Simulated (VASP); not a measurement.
# CeH2ClO2 (P2_1/m) in VASP: single point with r2SCAN

Aim: the single point of CeH2ClO2 with r2SCAN.

Program: VASP 6.6.1. These are calculated values, not measurements. Logs are shortened: lines on timing, memory, paths and dates and some standing lists are left out, and cuts for length are marked.

**1. The cell of the first run**

The structure is monoclinic, space group P2_1/m (No. 11). The conventional cell has a = 6.276 Å, b = 3.918 Å, c = 6.874 Å, α = 90.00°, β = 113.08°, γ = 90.00°. Within 3.2 Å of Ce (site symmetry m) lie 6 O at 2.43 to 2.52 Å and 6 H at 2.93 to 3.00 Å and 3 Cl at 3.03 to 3.15 Å. Cl (site symmetry m) has 7 H at 2.54 to 3.33 Å and 3 Ce at 3.03 to 3.15 Å and 6 O at 3.16 to 3.36 Å within 3.4 Å. O (site symmetry m) has 1 H at 0.97 Å within 1.3 Å. O (site symmetry m) has 1 H at 0.97 Å within 1.3 Å. H (site symmetry m) has 1 O at 0.97 Å within 1.3 Å. Within 1.3 Å of H (site symmetry m) lie 1 O at 0.97 Å.

**2. Single point, r2SCAN**

The input, POSCAR:

```
CeH2ClO2
1.0
    6.2610832163      0.0000000000     -0.4371165927
    0.0000000000      3.9175658745      0.0000000000
   -2.2482837480      0.0000000000      6.4962002149
Ce Cl O H
2 2 4 4
Direct
    0.3109079068      0.2500000000      0.1336621775
    0.6890920932      0.7500000000      0.8663378225
    0.2447810342      0.7500000000      0.4424560141
    0.7552189658      0.2500000000      0.5575439859
    0.1016325954      0.7500000000      0.9176402733
    0.8983674046      0.2500000000      0.0823597267
    0.5753254544      0.7500000000      0.1662711374
    0.4246745456      0.2500000000      0.8337288626
    0.1113071545      0.7500000000      0.7807923175
    0.8886928455      0.2500000000      0.2192076825
    0.6980102793      0.7500000000      0.3058591780
    0.3019897207      0.2500000000      0.6941408220
```

The input, INCAR.step1:

```
PREC = Accurate ; ENCUT = 880
ISMEAR = -1 ; SIGMA = 0.073
LREAL = False ; LASPH = True
NELM = 300 ; NBANDS = 45
GGA = PE ; ALGO = All
EDIFF = 1E-5 ; LWAVE = True
LCHARG = False ; GGA_COMPAT = False
LMAXMIX = 6 ; ISEARCH = 1
KPAR = 4
```

The input, INCAR.step2:

```
PREC = Accurate ; ENCUT = 880
EDIFF = 1E-6 ; ISMEAR = -1
SIGMA = 0.073 ; LREAL = False
LASPH = True ; NELM = 300
ALGO = All ; ISIF = 2
LWAVE = False ; LCHARG = False
METAGGA = R2SCAN ; LMIXTAU = True
NBANDS = 45 ; ISTART = 1
GGA_COMPAT = False ; LMAXMIX = 6
ISEARCH = 1 ; KPAR = 4
```

The input, KPOINTS:

```
Automatic mesh
0
Gamma
  3 5 3
```

Potentials or basis: VASP PAW PBE potentials, release 64 (Ce, Cl, O, H).

Command:

```bash
cat potpaw_PBE.64/Ce/POTCAR potpaw_PBE.64/Cl/POTCAR potpaw_PBE.64/O/POTCAR potpaw_PBE.64/H/POTCAR > POTCAR
cp INCAR.step1 INCAR
mpirun -np 4 vasp_std > vasp.out
cp INCAR.step2 INCAR
mpirun -np 4 vasp_std > vasp.out
```

OUTCAR:

```text
PREC = Accurate
   ENCUT = 880
   EDIFF = 1E-6
   ISMEAR = -1
   LREAL = False
   LASPH = True
   NELM = 300
   ISIF = 2
   METAGGA = R2SCAN
   ISTART = 1

 ion  position               nearest neighbor table
   1  0.311  0.250  0.134-   8 2.43   6 2.47   5 2.50   5 2.50   7 2.52   7 2.52
   2  0.689  0.750  0.866-   7 2.43   5 2.47   6 2.50   6 2.50   8 2.52   8 2.52
   3  0.245  0.750  0.442-
   4  0.755  0.250  0.558-
   5  0.102  0.750  0.918-   9 0.97   2 2.47   1 2.50   1 2.50
   6  0.898  0.250  0.082-  10 0.97   1 2.47   2 2.50   2 2.50
   7  0.575  0.750  0.166-  11 0.97   2 2.43   1 2.52   1 2.52
   8  0.425  0.250  0.834-  12 0.97   1 2.43   2 2.52   2 2.52
   9  0.111  0.750  0.781-   5 0.97
  10  0.889  0.250  0.219-   6 0.97
  11  0.698  0.750  0.306-   7 0.97
  12  0.302  0.250  0.694-   8 0.97

  LATTYP: Found a simple monoclinic cell.
 ALAT       =     6.2763232833
 B/A-ratio  =     0.6241816582
 C/A-ratio  =     1.0952680093
 COS(beta)  =    -0.3920794414

  Lattice vectors:

 A1 = (   6.2610832163,   0.0000000000,  -0.4371165927)
 A2 = (   0.0000000000,   3.9175658745,   0.0000000000)
 A3 = (  -2.2482837480,   0.0000000000,   6.4962002149)

Analysis of symmetry for initial positions (statically):
=====================================================================
 Subroutine PRICEL returns:
 Original cell was already a primitive cell.

 Routine SETGRP: Setting up the symmetry group for a
 simple monoclinic supercell.

 Subroutine GETGRP returns: Found  4 space group operations
 (whereof  2 operations were pure point group operations)
 out of a pool of  4 trial point group operations.

The static configuration has the point symmetry S_2 .
 The point group associated with its full space group is C_2h.

Analysis of symmetry for dynamics (positions and initial velocities):
=====================================================================
 Subroutine PRICEL returns:
 Original cell was already a primitive cell.

 Routine SETGRP: Setting up the symmetry group for a
 simple monoclinic supercell.

 Subroutine GETGRP returns: Found  4 space group operations
 (whereof  2 operations were pure point group operations)
 out of a pool of  4 trial point group operations.

The dynamic configuration has the point symmetry S_2 .
 The point group associated with its full space group is C_2h.

 Subroutine INISYM returns: Found  4 space group operations
 (whereof  2 operations are pure point group operations),
 and found     1 'primitive' translations

----------------------------------------------------------------------------------------

                                     Primitive cell

  volume of cell :     155.4901

  direct lattice vectors                    reciprocal lattice vectors
     6.261083216  0.000000000 -0.437116593     0.163671462  0.000000000  0.056645405
     0.000000000  3.917565875  0.000000000     0.000000000  0.255260545  0.000000000
    -2.248283748  0.000000000  6.496200215     0.011013132  0.000000000  0.157747701

  length of vectors
     6.276323283  3.917565875  6.874256108     0.173196563  0.255260545  0.158131673

  position of ions in fractional coordinates (direct lattice)
     0.310907907  0.250000000  0.133662177
     0.689092093  0.750000000  0.866337823
     0.244781034  0.750000000  0.442456014
     0.755218966  0.250000000  0.557543986
     0.101632595  0.750000000  0.917640273
     0.898367405  0.250000000  0.082359727
     0.575325454  0.750000000  0.166271137
     0.424674546  0.250000000  0.833728863
     0.111307154  0.750000000  0.780792318
     0.888692846  0.250000000  0.219207682
     0.698010279  0.750000000  0.305859178
     0.301989721  0.250000000  0.694140822

  ion indices of the primitive-cell ions
   primitive index   ion index
                 1           1
                 2           2
                 3           3
                 4           4
                 5           5
                 6           6
                 7           7
                 8           8
                 9           9
                10          10
                11          11
                12          12

----------------------------------------------------------------------------------------

 KPOINTS: Automatic mesh

Automatic generation of k-mesh.
 Grid dimensions read from file:
 generate k-points for:    3    5    3

 Generating k-lattice:

  Cartesian coordinates                     Fractional coordinates (reciprocal lattice)
     0.054557154  0.000000000  0.018881802     0.333333333  0.000000000  0.000000000
     0.000000000  0.051052109  0.000000000     0.000000000  0.200000000  0.000000000
     0.003671044  0.000000000  0.052582567    -0.000000000  0.000000000  0.333333333

  Length of vectors
     0.057732188  0.051052109  0.052710558

  Shift w.r.t. Gamma in fractional coordinates (k-lattice)
     0.000000000  0.000000000  0.000000000

 Subroutine IBZKPT returns following result:
 ===========================================

 Found     15 irreducible k-points:

 Following reciprocal coordinates:
            Coordinates               Weight
  0.000000  0.000000  0.000000      1.000000
  0.333333  0.000000 -0.000000      2.000000
  0.000000  0.200000  0.000000      2.000000
  0.333333  0.200000 -0.000000      4.000000
  0.000000  0.400000  0.000000      2.000000
  0.333333  0.400000 -0.000000      4.000000
  0.000000  0.000000  0.333333      2.000000
  0.333333  0.000000  0.333333      2.000000
 -0.333333  0.000000  0.333333      2.000000
  0.000000  0.200000  0.333333      4.000000
  0.333333  0.200000  0.333333      4.000000
 -0.333333  0.200000  0.333333      4.000000
  0.000000  0.400000  0.333333      4.000000
  0.333333  0.400000  0.333333      4.000000
 -0.333333  0.400000  0.333333      4.000000
   k-points           NKPTS =     15   k-points in BZ     NKDIM =     15   number of bands    NBANDS=     45
   number of dos      NEDOS =    301   number of ions     NIONS =     12
   total plane-waves  NPLWV = 179200
   dimension x,y,z NGX =    64 NGY =   40 NGZ =   70
   dimension x,y,z NGXF=   128 NGYF=   80 NGZF=  140
   ions per type =               2   2   4   4
   NGX,Y,Z   is equivalent  to a cutoff of  16.95, 16.97, 16.93 a.u.
   NGXF,Y,Z  is equivalent  to a cutoff of  33.90, 33.95, 33.86 a.u.
 SYSTEM =  unknown system
   PREC   = accura    normal or accurate (medium, high low for compatibility)
   ISTART =      1    job   : 0-new  1-cont  2-samecut
   ICHARG =      0    charge: 1-file 2-atom 10-const
   ISPIN  =      1    spin polarized calculation?
   LNONCOLLINEAR =      F non collinear calculations
   LSORBIT =      F    spin-orbit coupling
   LASPH  =      T    aspherical Exc in radial PAW
   ENCUT  =  880.0 eV  64.68 Ry    8.04 a.u.  15.18  9.48 16.63*2*pi/ulx,y,z
   NELM   =    300;   NELMIN=  2; NELMDL=  0     # of ELM steps
   EDIFF  = 0.1E-05   stopping-criterion for ELM
   LREAL  =      F    real-space projection
   EDIFFG = 0.1E-04   stopping-criterion for IOM
   NSW    =      0    number of steps for IOM
   IBRION =     -1    ionic relax: 0-MD 1-quasi-New 2-CG
   NFREE  =      0    steps in history (QN), initial steepest desc. (CG)
   ISIF   =      2    stress and relaxation
   ISYM   =      2    0-nonsym 1-usesym 2-fastsym
   POTIM  = 0.5000    time-step for ionic-motion
   TEBEG  =    0.0;   TEEND  =   0.0 temperature during run
   PSTRESS=    0.0 pullay stress
   NELECT =      66.0000    total number of electrons
   NUPDOWN=      -1.0000    fix difference up-down
   EMIN   =  10.00;   EMAX   =-10.00  energy-range for DOS
   EFERMI =   0.00;   METHOD = LEGACY
   ISMEAR =    -1;   SIGMA  =   0.07  broadening in eV -4-tet -1-fermi 0-gaus
   EFERMI_NEDOS =   21; number of points for ismear=-14 and -15
   IALGO  =     58    algorithm
   IMIX   =      4    mixing-type and parameters
     AMIX     =   0.40;   BMIX     =  1.00
     AMIX_MAG =   1.60;   BMIX_MAG =  1.00
  volume/ion in A,a.u.               =      12.96        87.44
  Fermi-wavevector in a.u.,A,eV,Ry     =   1.230331  2.324988 20.595327  1.513714
  Thomas-Fermi vector in A             =   2.365184
   LORBIT       =      0    0 simple, 1 ext, 2 COOP (PROOUT), +10 PAW based schemes
   METAGGA = R2SCAN    functional components
   LHFCALC =     F    Hartree Fock is set to
   AEXX    =    0.0000 exact exchange contribution
   IVDW    =     0    specifies the selected vdW correction
   LEPSILON=     F    determine dielectric tensor
   LRPA    =     F    only Hartree local field effects (RPA)
 non-spin polarized calculation
  energy-cutoff  :      880.00
  volume of cell :      155.49
 maximum number of plane-waves:      9244
 NGX is ok and might be reduce to    64
   NGX = 31   NGY = 19   NGZ = 33

 number of electron      65.9999997 magnetization

 Free energy of the ion-electron system (eV)
  ---------------------------------------------------
  ext. energy  EPLUGINS =         0.00000000
  ---------------------------------------------------
  free energy    TOTEN  =      -137.67680125 eV

  energy without entropy =     -137.30201808  energy(sigma->0) =     -137.48940967

 E-fermi :   6.3515     XC(G=0): -10.3470

 val. band max:        6.3388343897   @ k =   0.3333   0.0000  -0.0000
 cond. band min:       6.3677943506   @ k =   0.3333   0.0000   0.3333
 fundamental gap:      0.0289599609
 Fermi energy:         6.3515044617

 k-point     1 :       0.0000    0.0000    0.0000
  band No.  band energies     occupation
      1     -30.4371      2.00000
      2     -30.3587      2.00000
      3     -17.0397      2.00000
      4     -16.9320      2.00000
      5     -16.7730      2.00000
      6     -16.4606      2.00000
[... 37 lines left out ...]
     44       6.9570      0.00050
     45       6.9863      0.00033
[... 631 lines left out ...]
      5     -16.7016      2.00000
      6     -16.5074      2.00000
[... 37 lines left out ...]
     44       6.9541      0.00052
     45       6.9642      0.00045

------------------------ aborting loop because EDIFF is reached ----------------------------------------

  FORCE on cell =-STRESS in cart. coord.  units (eV):
  Direction    XX          YY          ZZ          XY          YZ          ZX
  --------------------------------------------------------------------------------------
  -------------------------------------------------------------------------------------
  Total       -0.1760380     -0.1011746      0.4212591      0.0000000      0.0000000     -0.0486734
  in kB       -1.8139038     -1.0425075      4.3406734      0.0000000      0.0000000     -0.5015332
  external PRESSURE =       0.4947540 kB  Pullay stress =       0.0000000 kB

 VOLUME and BASIS-vectors are now :
 -----------------------------------------------------------------------------
  energy-cutoff  :      880.00
  volume of cell :      155.49
      direct lattice vectors                 reciprocal lattice vectors
     6.261083216  0.000000000 -0.437116593     0.163671462  0.000000000  0.056645405
     0.000000000  3.917565875  0.000000000     0.000000000  0.255260545  0.000000000
    -2.248283748  0.000000000  6.496200215     0.011013132  0.000000000  0.157747701

 POSITION                                       TOTAL-FORCE (eV/Angst)
 -----------------------------------------------------------------------------------
      1.64611      0.97939      0.73239        -0.013494      0.000000     -0.030329
      2.36669      2.93817      5.32669         0.013494     -0.000000      0.030329
      0.53783      2.93817      2.76729        -0.011700      0.000000      0.037112
      3.47497      0.97939      3.29180         0.011700     -0.000000     -0.037112
     -1.42679      2.93817      5.91675        -0.068887     -0.000000      0.149116
      5.43959      0.97939      0.14233         0.068887     -0.000000     -0.149116
      3.22834      2.93817      0.82865        -0.078737     -0.000000     -0.128466
      0.78446      0.97939      5.23044         0.078737     -0.000000      0.128466
     -1.05854      2.93817      5.02353         0.067632      0.000000     -0.157866
      5.07134      0.97939      1.03555        -0.067632     -0.000000      0.157866
      3.68264      2.93817      1.68181         0.070830     -0.000000      0.144466
      0.33016      0.97939      4.37727        -0.070830     -0.000000     -0.144466
 -----------------------------------------------------------------------------------
    total drift:                               -0.000000     -0.000000     -0.000000

  FREE ENERGIE OF THE ION-ELECTRON SYSTEM (eV)
  ---------------------------------------------------
  free  energy   TOTEN  =      -137.6768012495 eV

  energy  without entropy=     -137.3020058942  energy(sigma->0) =     -137.48940357
```

Wall time 25 min (4 MPI ranks of Intel Xeon Platinum 8259CL at 2.50GHz (Skylake/Cascade Lake), shared host); peak memory 0.8 GiB.

Results:

| Quantity | Value |
| --- | --- |
| Free energy | -137.6768 eV |
| Pressure | 0.0 GPa |
| Largest force | 0.172 eV/Å |
| Band gap on the k mesh | zero (bands 33 and 34 overlap by 0.01 eV) |

Forces in eV/Å, atoms in the order of the input:
```
Ce  -0.013  0.000 -0.030
Ce   0.013  0.000  0.030
Cl  -0.012  0.000  0.037
Cl   0.012  0.000 -0.037
O   -0.069  0.000  0.149
O    0.069  0.000 -0.149
O   -0.079  0.000 -0.128
O    0.079  0.000  0.128
H    0.068  0.000 -0.158
H   -0.068  0.000  0.158
H    0.071  0.000  0.144
H   -0.071  0.000 -0.144
```

Stress tensor (GPa, compression positive):
```
-0.18  0.00 -0.05
 0.00 -0.10  0.00
-0.05  0.00  0.43
```

Caveat: the k points lie up to 0.36 Å⁻¹ apart; the PAW data sets were made with another functional, which shifts forces and pressure a little; spin-orbit coupling is left out, which moves the levels of the heavy elements; the run has no spin polarisation; semilocal functionals describe open f shells poorly, which spoils levels, moments and volumes. With open d or f shells a metallic result of r2SCAN can be an artefact of self-interaction; +U or a hybrid may open a gap.

The gap in the log of VASP goes by the Fermi energy; the results here count the filled bands.